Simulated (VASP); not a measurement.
OSZICAR of a VASP run on C35Si36:

File OSZICAR:
```
...
RMM:   8    -0.499891054176E+03   -0.28685E-04   -0.34224E-04   754   0.361E-02    0.250E-02
RMM:   9    -0.499891058019E+03   -0.38433E-05   -0.60977E-05   603   0.165E-02
   2 F= -.49989106E+03 E0= -.49989106E+03  d E =-.535007E+00  mag=     2.0000
       N       E                     dE             d eps       ncg     rms          rms(c)
DAV:   1    -0.499994616042E+03   -0.10356E+00   -0.12200E+01   816   0.858E+00    0.102E+00
RMM:   2    -0.499996283261E+03   -0.16672E-02   -0.24627E-01   720   0.113E+00    0.460E-01
RMM:   3    -0.499992738611E+03    0.35447E-02   -0.56073E-02   724   0.476E-01    0.194E-01
RMM:   4    -0.499993216459E+03   -0.47785E-03   -0.99077E-03   737   0.202E-01    0.112E-01
RMM:   5    -0.499993299522E+03   -0.83063E-04   -0.16587E-03   746   0.885E-02    0.625E-02
RMM:   6    -0.499993317199E+03   -0.17677E-04   -0.43713E-04   733   0.430E-02    0.240E-02
RMM:   7    -0.499993322796E+03   -0.55968E-05   -0.95651E-05   715   0.196E-02
   3 F= -.49999332E+03 E0= -.49999332E+03  d E =-.637272E+00  mag=     2.0000
       N       E                     dE             d eps       ncg     rms          rms(c)
DAV:   1    -0.500186101233E+03   -0.19278E+00   -0.13105E+01   752   0.893E+00    0.112E+00
RMM:   2    -0.500207773895E+03   -0.21673E-01   -0.33945E-01   720   0.132E+00    0.506E-01
RMM:   3    -0.500208068718E+03   -0.29482E-03   -0.69673E-02   728   0.542E-01    0.320E-01
RMM:   4    -0.500208378302E+03   -0.30958E-03   -0.13876E-02   744   0.232E-01    0.219E-01
RMM:   5    -0.500208529686E+03   -0.15138E-03   -0.26912E-03   740   0.105E-01    0.109E-01
RMM:   6    -0.500208597539E+03   -0.67853E-04   -0.71528E-04   750   0.539E-02    0.495E-02
RMM:   7    -0.500208601518E+03   -0.39793E-05   -0.14346E-04   733   0.246E-02    0.209E-02
RMM:   8    -0.500208605887E+03   -0.43693E-05   -0.60929E-05   590   0.143E-02
   4 F= -.50020861E+03 E0= -.50020861E+03  d E =-.215283E+00  mag=     2.0000
       N       E                     dE             d eps       ncg     rms          rms(c)
DAV:   1    -0.500230062971E+03   -0.21461E-01   -0.25468E+00   776   0.392E+00    0.473E-01
RMM:   2    -0.500233639236E+03   -0.35763E-02   -0.65498E-02   720   0.576E-01    0.214E-01
RMM:   3    -0.500233837358E+03   -0.19812E-03   -0.13919E-02   728   0.235E-01    0.131E-01
RMM:   4    -0.500233868649E+03   -0.31290E-04   -0.25863E-03   745   0.101E-01    0.853E-02
RMM:   5    -0.500233907065E+03   -0.38416E-04   -0.53996E-04   744   0.467E-02    0.427E-02
RMM:   6    -0.500233918165E+03   -0.11100E-04   -0.12674E-04   727   0.225E-02    0.208E-02
RMM:   7    -0.500233918952E+03   -0.78719E-06   -0.25963E-05   461   0.106E-02
   5 F= -.50023392E+03 E0= -.50023392E+03  d E =-.240596E+00  mag=     2.0000
       N       E                     dE             d eps       ncg     rms          rms(c)
DAV:   1    -0.500347906190E+03   -0.11399E+00   -0.61276E+00   736   0.563E+00    0.848E-01
RMM:   2    -0.500363573610E+03   -0.15667E-01   -0.20285E-01   720   0.985E-01    0.375E-01
RMM:   3    -0.500365600977E+03   -0.20274E-02   -0.40970E-02   730   0.399E-01    0.270E-01
RMM:   4    -0.500365761656E+03   -0.16068E-03   -0.64999E-03   742   0.165E-01    0.199E-01
RMM:   5    -0.500365854798E+03   -0.93142E-04   -0.17814E-03   736   0.810E-02    0.893E-02
RMM:   6    -0.500365907716E+03   -0.52918E-04   -0.39812E-04   746   0.411E-02    0.364E-02
RMM:   7    -0.500365908087E+03   -0.37064E-06   -0.10711E-04   683   0.195E-02    0.154E-02
RMM:   8    -0.500365911601E+03   -0.35144E-05   -0.30791E-05   476   0.101E-02
   6 F= -.50036591E+03 E0= -.50036591E+03  d E =-.131993E+00  mag=     2.0000
       N       E                     dE             d eps       ncg     rms          rms(c)
DAV:   1    -0.500377516309E+03   -0.11608E-01   -0.11979E+00   832   0.248E+00    0.359E-01
RMM:   2    -0.500380409904E+03   -0.28936E-02   -0.38539E-02   720   0.431E-01    0.163E-01
RMM:   3    -0.500380769457E+03   -0.35955E-03   -0.76374E-03   728   0.174E-01    0.107E-01
RMM:   4    -0.500380815069E+03   -0.45612E-04   -0.13041E-03   741   0.729E-02    0.751E-02
RMM:   5    -0.500380836959E+03   -0.21890E-04   -0.32094E-04   745   0.345E-02    0.360E-02
RMM:   6    -0.500380844279E+03   -0.73198E-05   -0.62640E-05   594   0.168E-02
   7 F= -.50038084E+03 E0= -.50038084E+03  d E =-.146925E+00  mag=     2.0000
       N       E                     dE             d eps       ncg     rms          rms(c)
DAV:   1    -0.500427733995E+03   -0.46897E-01   -0.36799E+00   768   0.474E+00    0.581E-01
RMM:   2    -0.500430285252E+03   -0.25513E-02   -0.82419E-02   720   0.670E-01    0.259E-01
RMM:   3    -0.500429440307E+03    0.84494E-03   -0.14048E-02   720   0.264E-01    0.129E-01
RMM:   4    -0.500429461303E+03   -0.20996E-04   -0.32215E-03   728   0.115E-01    0.657E-02
RMM:   5    -0.500429518228E+03   -0.56925E-04   -0.56619E-04   757   0.512E-02    0.386E-02
RMM:   6    -0.500429521853E+03   -0.36254E-05   -0.10573E-04   731   0.225E-02    0.179E-02
RMM:   7    -0.500429523957E+03   -0.21039E-05   -0.26062E-05   459   0.112E-02
   8 F= -.50042952E+03 E0= -.50042952E+03  d E =-.486797E-01  mag=     2.0000
       N       E                     dE             d eps       ncg     rms          rms(c)
DAV:   1    -0.500432486507E+03   -0.29647E-02   -0.38820E-01   816   0.154E+00    0.188E-01
RMM:   2    -0.500432767224E+03   -0.28072E-03   -0.87154E-03   720   0.218E-01    0.842E-02
RMM:   3    -0.500432683517E+03    0.83707E-04   -0.15033E-03   721   0.859E-02    0.416E-02
RMM:   4    -0.500432685333E+03   -0.18162E-05   -0.33462E-04   726   0.377E-02    0.213E-02
RMM:   5    -0.500432691784E+03   -0.64508E-05   -0.61478E-05   602   0.168E-02
   9 F= -.50043269E+03 E0= -.50043269E+03  d E =-.518475E-01  mag=     2.0000
       N       E                     dE             d eps       ncg     rms          rms(c)
DAV:   1    -0.500445616143E+03   -0.12931E-01   -0.11289E+00   760   0.267E+00    0.310E-01
RMM:   2    -0.500446193157E+03   -0.57701E-03   -0.25629E-02   720   0.370E-01    0.139E-01
RMM:   3    -0.500446052909E+03    0.14025E-03   -0.51860E-03   724   0.149E-01    0.764E-02
RMM:   4    -0.500446066715E+03   -0.13807E-04   -0.10598E-03   741   0.645E-02    0.412E-02
RMM:   5    -0.500446081320E+03   -0.14604E-04   -0.17854E-04   744   0.295E-02    0.234E-02
RMM:   6    -0.500446084170E+03   -0.28504E-05   -0.41229E-05   518   0.137E-02
  10 F= -.50044608E+03 E0= -.50044608E+03  d E =-.133924E-01  mag=     2.0000
       N       E                     dE             d eps       ncg     rms          rms(c)
DAV:   1    -0.500446269392E+03   -0.18807E-03   -0.21003E-02   832   0.364E-01    0.428E-02
RMM:   2    -0.500446282698E+03   -0.13306E-04   -0.50207E-04   720   0.517E-02    0.194E-02
RMM:   3    -0.500446281217E+03    0.14812E-05   -0.10120E-04   722   0.208E-02    0.109E-02
RMM:   4    -0.500446281444E+03   -0.22696E-06   -0.19173E-05   444   0.889E-03
  11 F= -.50044628E+03 E0= -.50044628E+03  d E =-.135897E-01  mag=     2.0000
       N       E                     dE             d eps       ncg     rms          rms(c)
DAV:   1    -0.500449639934E+03   -0.33587E-02   -0.27883E-01   744   0.131E+00    0.148E-01
RMM:   2    -0.500449794186E+03   -0.15425E-03   -0.57850E-03   720   0.175E-01    0.658E-02
RMM:   3    -0.500449772274E+03    0.21912E-04   -0.11972E-03   726   0.716E-02    0.353E-02
RMM:   4    -0.500449776878E+03   -0.46043E-05   -0.23246E-04   743   0.305E-02    0.208E-02
RMM:   5    -0.500449780406E+03   -0.35282E-05   -0.39561E-05   522   0.136E-02
  12 F= -.50044978E+03 E0= -.50044978E+03  d E =-.349896E-02  mag=     2.0000
       N       E                     dE             d eps       ncg     rms          rms(c)
DAV:   1    -0.500450019608E+03   -0.24273E-03   -0.33267E-02   800   0.454E-01    0.521E-02
RMM:   2    -0.500450040894E+03   -0.21286E-04   -0.71680E-04   720   0.616E-02    0.238E-02
RMM:   3    -0.500450040070E+03    0.82466E-06   -0.15166E-04   726   0.254E-02    0.131E-02
RMM:   4    -0.500450040689E+03   -0.61958E-06   -0.28719E-05   478   0.109E-02
  13 F= -.50045004E+03 E0= -.50045004E+03  d E =-.375925E-02  mag=     2.0000
       N       E                     dE             d eps       ncg     rms          rms(c)
DAV:   1    -0.500451224234E+03   -0.11842E-02   -0.10902E-01   736   0.827E-01    0.895E-02
RMM:   2    -0.500451296486E+03   -0.72252E-04   -0.21109E-03   720   0.107E-01    0.415E-02
RMM:   3    -0.500451288135E+03    0.83502E-05   -0.45332E-04   727   0.435E-02    0.223E-02
RMM:   4    -0.500451291607E+03   -0.34719E-05   -0.97555E-05   733   0.190E-02
  14 F= -.50045129E+03 E0= -.50045129E+03  d E =-.125092E-02  mag=     2.0000
       N       E                     dE             d eps       ncg     rms          rms(c)
DAV:   1    -0.500451364899E+03   -0.76764E-04   -0.10934E-02   816   0.262E-01    0.300E-02
RMM:   2    -0.500451374036E+03   -0.91371E-05   -0.21924E-04   720   0.344E-02    0.156E-02
RMM:   3    -0.500451374048E+03   -0.11350E-07   -0.49502E-05   550   0.142E-02    0.904E-03
RMM:   4    -0.500451374351E+03   -0.30376E-06   -0.83842E-06   434   0.603E-03
  15 F= -.50045137E+03 E0= -.50045137E+03  d E =-.133366E-02  mag=     2.0000
       N       E                     dE             d eps       ncg     rms          rms(c)
DAV:   1    -0.500451785547E+03   -0.41150E-03   -0.51819E-02   736   0.568E-01    0.624E-02
RMM:   2    -0.500451823925E+03   -0.38378E-04   -0.11045E-03   720   0.767E-02    0.298E-02
RMM:   3    -0.500451821551E+03    0.23742E-05   -0.24018E-04   728   0.313E-02    0.164E-02
RMM:   4    -0.500451823007E+03   -0.14553E-05   -0.48480E-05   560   0.136E-02
  16 F= -.50045182E+03 E0= -.50045182E+03  d E =-.448655E-03  mag=     2.0000
```

Task: Which electronic solver shows in the log?

Result: Each ionic step opens with blocked Davidson (DAV) and goes on with RMM-DIIS (RMM), the pattern of ALGO = Fast. The INCAR had ALGO = Fast.

Task: How was spin treated?

Result: Collinear spin (ISPIN = 2): the summary line carries one mag value, 2.00 μB in the cell.

Task: Can the final energy be trusted as converged?

Result: The calculation finished and met its thresholds. It stopped with EDIFF = 1E-5, NELM = 100, NSW = 60 and EDIFFG = -0.03 after 16 ionic steps (PBE GGA, plane waves, VASP's PBE PAW potentials (set 64)).  The cell is charged, with a uniform compensating background. The supercell is sampled at Γ alone, which is coarse: total energies, pressure and levels can be off, energies of defects by several tenths of an eV.

The cell is a supercell with a defect, built from SiC (4h): vac_C, charge -2. The total moment is imposed (NUPDOWN), so this need not be the lowest spin state.
